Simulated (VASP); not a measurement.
# Ba2H6Os (P-62m) in VASP: further runs, part 2 of 2

VASP 6.6.1. The steps go on from the part before.

**4. Single point, r2SCAN**

POSCAR

```
Ba2H6Os
1.0
    6.0152707027      0.0000000000      0.0000000000
   -3.0076353514      5.2093772392      0.0000000000
    0.0000000000      0.0000000000      3.3941549022
Ba H Os
2 6 1
Direct
    0.3333333333      0.6666666667      0.5000000000
    0.6666666667      0.3333333333      0.5000000000
    0.7088623754      0.0000000000      0.0000000000
    0.2911376246      0.2911376246      0.0000000000
    0.0000000000      0.7088623754      0.0000000000
    0.1619290707      0.0000000000      0.5000000000
    0.8380709293      0.8380709293      0.5000000000
    0.0000000000      0.1619290707      0.5000000000
    0.0000000000      0.0000000000      0.0000000000
```

INCAR.step1

```
PREC     = Accurate       # precision mode
ENCUT    = 520            # plane-wave cutoff, eV
ISMEAR   = 0              # smearing method
SIGMA    = 0.1            # smearing width, eV
LREAL    = False          # projectors in reciprocal space
LASPH    = True           # aspherical terms in the spheres
NELM     = 80             # most SCF steps
NBANDS   = 27             # bands
GGA      = PE             # functional
ALGO     = Normal         # electronic algorithm
EDIFF    = 1E-4           # SCF threshold, eV
LWAVE    = True           # write WAVECAR
LCHARG   = False          # write CHGCAR
```

INCAR.step2

```
PREC     = Accurate       # precision mode
ENCUT    = 520            # plane-wave cutoff, eV
EDIFF    = 1E-7           # SCF threshold, eV
ISMEAR   = 0              # smearing method
SIGMA    = 0.1            # smearing width, eV
LREAL    = False          # projectors in reciprocal space
LASPH    = True           # aspherical terms in the spheres
NELM     = 80             # most SCF steps
ALGO     = Normal         # electronic algorithm
ISIF     = 2              # what is computed and relaxed
LWAVE    = False          # write WAVECAR
LCHARG   = False          # write CHGCAR
METAGGA  = R2SCAN         # meta-GGA
LMIXTAU  = True         
NBANDS   = 27             # bands
ISTART   = 1
```

KPOINTS

```
Automatic mesh
0
Gamma
  6 6 12
```

Potentials or basis: VASP PAW PBE potentials, release 64 (Ba_sv, H, Os).

The run is started by

```bash
> cat potpaw_PBE.64/Ba_sv/POTCAR potpaw_PBE.64/H/POTCAR potpaw_PBE.64/Os/POTCAR > POTCAR
> cp INCAR.step1 INCAR
> mpirun -np 1 vasp_std > vasp.out
> cp INCAR.step2 INCAR
> mpirun -np 1 vasp_std > vasp.out
```

OUTCAR:

```text
PREC = Accurate
   ENCUT = 520
   EDIFF = 1E-7
   ISMEAR = 0
   LREAL = False
   LASPH = True
   NELM = 80
   ISIF = 2
   METAGGA = R2SCAN
   ISTART = 1

 ion  position               nearest neighbor table
   1  0.333  0.667  0.500-   6 2.67   8 2.67   7 2.67   5 2.73   5 2.73   3 2.73   3 2.73   4 2.73
                             4 2.73   2 3.47   2 3.47   2 3.47   9 3.87   9 3.87   9 3.87   9 3.87
   2  0.667  0.333  0.500-   8 2.67   6 2.67   7 2.67   3 2.73   3 2.73   5 2.73   5 2.73   4 2.73
                             4 2.73   1 3.47   1 3.47   1 3.47   9 3.87   9 3.87   9 3.87   9 3.87
   3  0.709  0.000  0.000-   9 1.75   2 2.73   2 2.73   1 2.73   1 2.73
   4  0.291  0.291  0.000-   9 1.75   2 2.73   2 2.73   1 2.73   1 2.73
   5  0.000  0.709  0.000-   9 1.75   1 2.73   1 2.73   2 2.73   2 2.73
   6  0.162  0.000  0.500-   9 1.96   9 1.96   1 2.67   2 2.67
   7  0.838  0.838  0.500-   9 1.96   9 1.96   1 2.67   2 2.67
   8  0.000  0.162  0.500-   9 1.96   9 1.96   2 2.67   1 2.67
   9  0.000  0.000  0.000-   4 1.75   3 1.75   5 1.75   7 1.96   7 1.96   6 1.96   6 1.96   8 1.96
                             8 1.96   2 3.87   1 3.87   2 3.87   1 3.87   2 3.87   2 3.87   1 3.87

  LATTYP: Found a hexagonal cell.
 ALAT       =     6.0152707027
 C/A-ratio  =     0.5642563851

  Lattice vectors:

 A1 = (   6.0152707027,   0.0000000000,   0.0000000000)
 A2 = (  -3.0076353514,   5.2093772392,   0.0000000000)
 A3 = (   0.0000000000,   0.0000000000,   3.3941549022)

Analysis of symmetry for initial positions (statically):
=====================================================================
 Subroutine PRICEL returns:
 Original cell was already a primitive cell.

 Routine SETGRP: Setting up the symmetry group for a
 hexagonal supercell.

 Subroutine GETGRP returns: Found 12 space group operations
 (whereof 12 operations were pure point group operations)
 out of a pool of 24 trial point group operations.

The static configuration has the point symmetry D_3h.

Analysis of symmetry for dynamics (positions and initial velocities):
=====================================================================
 Subroutine PRICEL returns:
 Original cell was already a primitive cell.

 Routine SETGRP: Setting up the symmetry group for a
 hexagonal supercell.

 Subroutine GETGRP returns: Found 12 space group operations
 (whereof 12 operations were pure point group operations)
 out of a pool of 24 trial point group operations.

The dynamic configuration has the point symmetry D_3h.

 Subroutine INISYM returns: Found 12 space group operations
 (whereof 12 operations are pure point group operations),
 and found     1 'primitive' translations

----------------------------------------------------------------------------------------

                                     Primitive cell

  volume of cell :     106.3586

  direct lattice vectors                    reciprocal lattice vectors
     6.015270703  0.000000000  0.000000000     0.166243557  0.095980763  0.000000000
    -3.007635351  5.209377239  0.000000000     0.000000000  0.191961525  0.000000000
     0.000000000  0.000000000  3.394154902     0.000000000  0.000000000  0.294624149

  length of vectors
[... 54 lines left out ...]
  0.166667  0.000000  0.000000      6.000000
  0.333333 -0.000000  0.000000      6.000000
  0.500000  0.000000  0.000000      3.000000
  0.166667  0.166667  0.000000      6.000000
  0.333333  0.166667  0.000000     12.000000
[... 16 lines left out ...]
  0.166667  0.000000  0.250000     12.000000
  0.333333 -0.000000  0.250000     12.000000
 [... further k-points ...]
   k-points           NKPTS =     49   k-points in BZ     NKDIM =     49   number of bands    NBANDS=     27
   number of dos      NEDOS =    301   number of ions     NIONS =      9
   total plane-waves  NPLWV =  64512
   dimension x,y,z NGX =    48 NGY =   48 NGZ =   28
   dimension x,y,z NGXF=    96 NGYF=   96 NGZF=   56
   ions per type =               2   6   1
   NGX,Y,Z   is equivalent  to a cutoff of  13.27, 13.27, 13.71 a.u.
   NGXF,Y,Z  is equivalent  to a cutoff of  26.53, 26.53, 27.43 a.u.
 SYSTEM =  unknown system
   PREC   = accura    normal or accurate (medium, high low for compatibility)
   ISTART =      1    job   : 0-new  1-cont  2-samecut
   ICHARG =      0    charge: 1-file 2-atom 10-const
   ISPIN  =      1    spin polarized calculation?
   LNONCOLLINEAR =      F non collinear calculations
   LSORBIT =      F    spin-orbit coupling
   LASPH  =      T    aspherical Exc in radial PAW
   ENCUT  =  520.0 eV  38.22 Ry    6.18 a.u.  11.18 11.18  6.31*2*pi/ulx,y,z
   NELM   =     80;   NELMIN=  2; NELMDL=  0     # of ELM steps
   EDIFF  = 0.1E-06   stopping-criterion for ELM
   LREAL  =      F    real-space projection
   EDIFFG = 0.1E-05   stopping-criterion for IOM
   NSW    =      0    number of steps for IOM
   IBRION =     -1    ionic relax: 0-MD 1-quasi-New 2-CG
   NFREE  =      0    steps in history (QN), initial steepest desc. (CG)
   ISIF   =      2    stress and relaxation
   ISYM   =      2    0-nonsym 1-usesym 2-fastsym
   POTIM  = 0.5000    time-step for ionic-motion
   TEBEG  =    0.0;   TEEND  =   0.0 temperature during run
   PSTRESS=    0.0 pullay stress
   NELECT =      34.0000    total number of electrons
   NUPDOWN=      -1.0000    fix difference up-down
   EMIN   =  10.00;   EMAX   =-10.00  energy-range for DOS
   EFERMI =   0.00;   METHOD = LEGACY
   ISMEAR =     0;   SIGMA  =   0.10  broadening in eV -4-tet -1-fermi 0-gaus
   EFERMI_NEDOS =   21; number of points for ismear=-14 and -15
   IALGO  =     38    algorithm
   IMIX   =      4    mixing-type and parameters
     AMIX     =   0.40;   BMIX     =  1.00
     AMIX_MAG =   1.60;   BMIX_MAG =  1.00
  volume/ion in A,a.u.               =      11.82        79.75
  Fermi-wavevector in a.u.,A,eV,Ry     =   1.119378  2.115318 17.048209  1.253008
  Thomas-Fermi vector in A             =   2.256017
   LORBIT       =      0    0 simple, 1 ext, 2 COOP (PROOUT), +10 PAW based schemes
   METAGGA = R2SCAN    functional components
   LHFCALC =     F    Hartree Fock is set to
   AEXX    =    0.0000 exact exchange contribution
   IVDW    =     0    specifies the selected vdW correction
   LEPSILON=     F    determine dielectric tensor
   LRPA    =     F    only Hartree local field effects (RPA)
 non-spin polarized calculation
 Gauss-broadening in eV      SIGMA  =   0.10
  energy-cutoff  :      520.00
  volume of cell :      106.36
 maximum number of plane-waves:      2892
 NGX is ok and might be reduce to    48
   NGX = 23   NGY = 23   NGZ = 13

 number of electron      33.9999996 magnetization

 Free energy of the ion-electron system (eV)
  ---------------------------------------------------
  ext. energy  EPLUGINS =         0.00000000
  ---------------------------------------------------
  free energy    TOTEN  =      -126.69612901 eV

  energy without entropy =     -126.68617481  energy(sigma->0) =     -126.69115191

 E-fermi :   4.8376     XC(G=0): -10.7719

 val. band max:        4.8262347893   @ k =   0.3333  -0.0000   0.2500
 cond. band min:       4.8434364012   @ k =   0.5000   0.0000   0.0000
 fundamental gap:      0.0172016119
 Fermi energy:         4.8375610530

 k-point     1 :       0.0000    0.0000    0.0000
  band No.  band energies     occupation
      1     -25.4378      2.00000
      2     -25.0532      2.00000
      3     -10.9283      2.00000
      4     -10.9283      2.00000
      5      -9.6909      2.00000
      6      -9.6909      2.00000
[... 709 lines left out ...]
     26       9.0477      0.00000
     27       9.4374      0.00000

 [... further k-points ...]
[... 5 lines left out ...]
  --------------------------------------------------------------------------------------
  -------------------------------------------------------------------------------------
  Total        0.7340794      0.7340794      0.9712535     -0.0000000      0.0000000      0.0000000
  in kB       11.0581121     11.0581121     14.6308824     -0.0000000      0.0000000      0.0000000
  external PRESSURE =      12.2490355 kB  Pullay stress =       0.0000000 kB

 VOLUME and BASIS-vectors are now :
 -----------------------------------------------------------------------------
  energy-cutoff  :      520.00
  volume of cell :      106.36
      direct lattice vectors                 reciprocal lattice vectors
     6.015270703  0.000000000  0.000000000     0.166243557  0.095980763  0.000000000
    -3.007635351  5.209377239  0.000000000     0.000000000  0.191961525  0.000000000
     0.000000000  0.000000000  3.394154902     0.000000000  0.000000000  0.294624149

 POSITION                                       TOTAL-FORCE (eV/Angst)
 -----------------------------------------------------------------------------------
     -0.00000      3.47292      1.69708        -0.000000      0.000000      0.000000
      3.00764      1.73646      1.69708        -0.000000      0.000000      0.000000
      4.26400      0.00000      0.00000        -0.000067      0.000000      0.000000
      0.87564      1.51665      0.00000         0.000034      0.000058      0.000000
     -2.13200      3.69273      0.00000         0.000034     -0.000058      0.000000
      0.97405      0.00000      1.69708        -0.017692      0.000000     -0.000000
      2.52061      4.36583      1.69708         0.008846      0.015322      0.000000
     -0.48702      0.84355      1.69708         0.008846     -0.015322     -0.000000
      0.00000      0.00000      0.00000        -0.000000      0.000000      0.000000
 -----------------------------------------------------------------------------------
    total drift:                                0.000001      0.000001     -0.000000

  FREE ENERGIE OF THE ION-ELECTRON SYSTEM (eV)
  ---------------------------------------------------
  free  energy   TOTEN  =      -126.6961290113 eV

  energy  without entropy=     -126.6861748081  energy(sigma->0) =     -126.69115191
```

Run time: 26 min. Hardware: 1 thread of Intel Xeon 8259CL, shared host; peak memory 0.32 GiB.

Results:

| Quantity | Value |
| --- | --- |
| Free energy | -126.6961 eV |
| Pressure | 1.2 GPa |
| Largest force | 0.018 eV/Å |
| Band gap on the k mesh | zero (bands 17 and 18 overlap by 1.11 eV) |

Forces on the atoms (eV/Å):
```
Ba   0.000  0.000  0.000
Ba   0.000  0.000  0.000
H    0.000  0.000  0.000
H    0.000  0.000  0.000
H    0.000  0.000  0.000
H   -0.018  0.000  0.000
H    0.009  0.015  0.000
H    0.009 -0.015  0.000
Os   0.000  0.000  0.000
```

Stress tensor (GPa, compression positive):
```
1.11 0.00 0.00
0.00 1.11 0.00
0.00 0.00 1.46
```

Levels at points of the mesh, in eV from the Fermi level:
| k point | band 15 | band 16 | band 17 | band 18 | band 19 | band 20 |
| --- | --- | --- | --- | --- | --- | --- |
| (0.00, 0.00, 0.00) | -2.11 | -2.11 | -0.55 | 0.66 | 1.14 | 1.14 |
| (0.50, 0.00, 0.00) | -2.13 | -2.07 | -0.84 | 0.01 | 0.22 | 0.56 |
| (0.00, 0.00, 0.50) | -1.65 | -1.65 | -0.57 | -0.11 | -0.11 | 2.55 |
| (0.50, 0.00, 0.50) | -2.48 | -1.70 | -0.72 | 0.67 | 1.36 | 1.71 |

Caveat: the PAW data sets were made with another functional, which shifts forces and pressure a little; spin-orbit coupling is left out, which moves the levels of the heavy elements.

**5. Overview**

| cell | k mesh | gap on the mesh (eV) | pressure (GPa) | largest force (eV/Å) |
| --- | --- | --- | --- | --- |
| a = 6.047, b = 6.047, c = 3.354 Å, angles 90.0, 90.0, 120.0°, 9 atoms, atomic positions A | 3 × 3 × 6 | none | 1.3 | 0.02 |
| a = 6.823, b = 6.823, c = 3.348 Å, angles 90.0, 90.0, 120.0°, 9 atoms, atomic positions B | 3 × 3 × 6 | none | -8.3 | 2.14 |
| a = 6.015, b = 6.015, c = 3.394 Å, angles 90.0, 90.0, 120.0°, 9 atoms, atomic positions C | 6 × 6 × 12 | none | 1.2 | 0.02 |

Alike in all rows: task single point; level r2SCAN; potentials or basis VASP PAW PBE potentials, release 64 (Ba_sv, H, Os); no spin polarisation; cutoff (eV) 520; smearing gaussian 0.1 eV.

Caveats: some runs use coarse meshes; the PAW data sets were made with another functional, which shifts forces and pressure a little; spin-orbit coupling is left out, which moves the levels of the heavy elements; the cell stands under tension (at least some runs).

Total energies depend on the potentials used, so only differences within one code and one set of settings carry meaning.

The gap in the log of VASP goes by the Fermi energy; the results here count the filled bands.